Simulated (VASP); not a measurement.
Output of a VASP run:

OSZICAR:
```
       N       E                     dE             d eps       ncg     rms          rms(c)
DAV:   1     0.143268194778E+03    0.14327E+03   -0.10368E+04   448   0.146E+03
DAV:   2     0.801926780942E+00   -0.14247E+03   -0.13980E+03   478   0.358E+02
DAV:   3    -0.109440010029E+02   -0.11746E+02   -0.11691E+02   570   0.100E+02
DAV:   4    -0.111524480183E+02   -0.20845E+00   -0.20834E+00   532   0.146E+01
DAV:   5    -0.111566608310E+02   -0.42128E-02   -0.42127E-02   568   0.208E+00    0.342E+00
DAV:   6    -0.104287184824E+02    0.72794E+00   -0.16123E+00   554   0.739E+00    0.260E+00
DAV:   7    -0.103729261284E+02    0.55792E-01   -0.19950E-01   534   0.241E+00    0.162E+00
DAV:   8    -0.103738461518E+02   -0.92002E-03   -0.13164E-02   472   0.115E+00    0.458E-01
DAV:   9    -0.103738526559E+02   -0.65041E-05   -0.20289E-04   576   0.127E-01    0.435E-01
DAV:  10    -0.103753568455E+02   -0.15042E-02   -0.78305E-03   448   0.541E-01    0.508E-01
DAV:  11    -0.103748541009E+02    0.50274E-03   -0.90513E-04   502   0.201E-01    0.230E-01
DAV:  12    -0.103748280301E+02    0.26071E-04   -0.57531E-05   472   0.474E-02    0.135E-01
DAV:  13    -0.103747880617E+02    0.39968E-04   -0.19281E-04   540   0.968E-02    0.709E-03
DAV:  14    -0.103747885361E+02   -0.47439E-06   -0.77842E-06   478   0.194E-02
   1 F= -.82331987E+01 E0= -.82331987E+01  d E =-.823320E+01
       N       E                     dE             d eps       ncg     rms          rms(c)
DAV:   1    -0.114484177216E+02   -0.10736E+01   -0.28238E+01   544   0.881E+01    0.792E+00
DAV:   2    -0.105365171679E+02    0.91190E+00   -0.15053E+00   544   0.157E+01    0.349E+00
DAV:   3    -0.103207809580E+02    0.21574E+00   -0.41595E-01   532   0.900E+00    0.176E+00
DAV:   4    -0.103001338909E+02    0.20647E-01   -0.20430E-02   460   0.143E+00    0.716E-01
DAV:   5    -0.102964878206E+02    0.36461E-02   -0.13217E-03   544   0.397E-01    0.276E-01
DAV:   6    -0.102963800712E+02    0.10775E-03   -0.14864E-04   554   0.212E-01    0.118E-01
DAV:   7    -0.102963728915E+02    0.71797E-05   -0.37996E-05   460   0.653E-02    0.165E-02
DAV:   8    -0.102963724324E+02    0.45914E-06   -0.19406E-06   338   0.271E-02
   2 F= -.83652199E+01 E0= -.83652199E+01  d E =-.132021E+00
       N       E                     dE             d eps       ncg     rms          rms(c)
DAV:   1    -0.103028513862E+02   -0.64785E-02   -0.10305E+00   544   0.182E+01    0.140E+00
DAV:   2    -0.102719711049E+02    0.30880E-01   -0.47900E-02   544   0.291E+00    0.644E-01
DAV:   3    -0.102643272768E+02    0.76438E-02   -0.14128E-02   532   0.173E+00    0.278E-01
DAV:   4    -0.102636499166E+02    0.67736E-03   -0.57786E-04   460   0.245E-01    0.124E-01
DAV:   5    -0.102635267396E+02    0.12318E-03   -0.22709E-05   512   0.637E-02    0.431E-02
DAV:   6    -0.102635241264E+02    0.26132E-05   -0.32619E-06   490   0.325E-02    0.210E-02
DAV:   7    -0.102635240171E+02    0.10931E-06   -0.11602E-06   320   0.130E-02
   3 F= -.83693505E+01 E0= -.83693505E+01  d E =-.136152E+00
```

File OUTCAR:
```
------------------------ aborting loop because EDIFF is reached ----------------------------------------
  FORCE on cell =-STRESS in cart. coord.  units (eV):
  Direction    XX          YY          ZZ          XY          YZ          ZX
  --------------------------------------------------------------------------------------
  Total        1.8516930      1.8516930      1.8516930     -0.0000000     -0.0000000      0.0000000
  in kB       48.8786525     48.8786525     48.8786525     -0.0000000     -0.0000000      0.0000000
  external PRESSURE =      -1.1213475 kB  Pullay stress =      50.0000000 kB
  volume of cell :       60.70
      direct lattice vectors                 reciprocal lattice vectors
     0.000000000  3.119201622  3.119201622    -0.160297429  0.160297429  0.160297429
     3.119201622 -0.000000000  3.119201622     0.160297429 -0.160297429  0.160297429
     3.119201622  3.119201622 -0.000000000     0.160297429  0.160297429 -0.160297429
 POSITION                                       TOTAL-FORCE (eV/Angst)
 -----------------------------------------------------------------------------------
      1.55960      1.55960      1.55960         0.000000      0.000000     -0.000000
      4.67880      4.67880      4.67880        -0.000000     -0.000000     -0.000000
      0.00000      0.00000      0.00000         0.000000     -0.000000      0.000000
 -----------------------------------------------------------------------------------
    total drift:                                0.000000      0.000000      0.000000
  FREE ENERGIE OF THE ION-ELECTRON SYSTEM (eV)
  ---------------------------------------------------
  free  energy   TOTEN  =       -10.2635240171 eV

  energy  without entropy=      -10.2635240171  energy(sigma->0) =      -10.26352402
  enthalpy is  TOTEN    =        -8.3693504950 eV   P V=        1.8941735221

 reached required accuracy - stopping structural energy minimisation
```
(Selected blocks of OUTCAR.)

POSCAR:
```
Na2S
1
    0.0000000000     3.2494931774     3.2494931774
    3.2494931774     0.0000000000     3.2494931774
    3.2494931774     3.2494931774     0.0000000000
Na S
2 1
Direct
  0.2500000000   0.2500000000   0.2500000000
  0.7500000000   0.7500000000   0.7500000000
  0.0000000000   0.0000000000   0.0000000000
```

Question: Write an INCAR and KPOINTS that could have produced this output.

Answer: One answer among several that fit: the input of the run itself, PBEsol GGA, plane waves, VASP's PBE PAW potentials (set 64).

**INCAR**
```
# general
SYSTEM  = Na2S
PREC    = Accurate
ENCUT   = 500   # plane-wave cut-off (eV)
LREAL   = .FALSE.
LASPH   = .TRUE.   # aspherical one-centre terms

# electronic loop
EDIFF   = 1E-6
NELM    = 100   # most electronic steps
ALGO    = Normal   # blocked Davidson

# smearing
ISMEAR  = 0   # Gaussian
SIGMA   = 0.05

# functional
GGA     = PS   # PBEsol

# ions
IBRION  = 2   # conjugate gradients
NSW     = 40   # most ionic steps
ISIF    = 3   # ions, shape and volume
EDIFFG  = -0.02
PSTRESS = 50

# output
LWAVE   = .FALSE.
LCHARG  = .FALSE.
```

**KPOINTS**
```
Automatic
0
G
 6 6 6
0 0 0
```

POTCAR, in this order: Na_pv S (PBE.64 set). Program: vasp_std.

Energy and stress use the plane-wave basis of the starting cell.

The compound is Na2S in the antifluorite structure. This run relaxes it under an external pressure of 5 GPa. Symmetry was kept, so distortions that lower it aren't found.
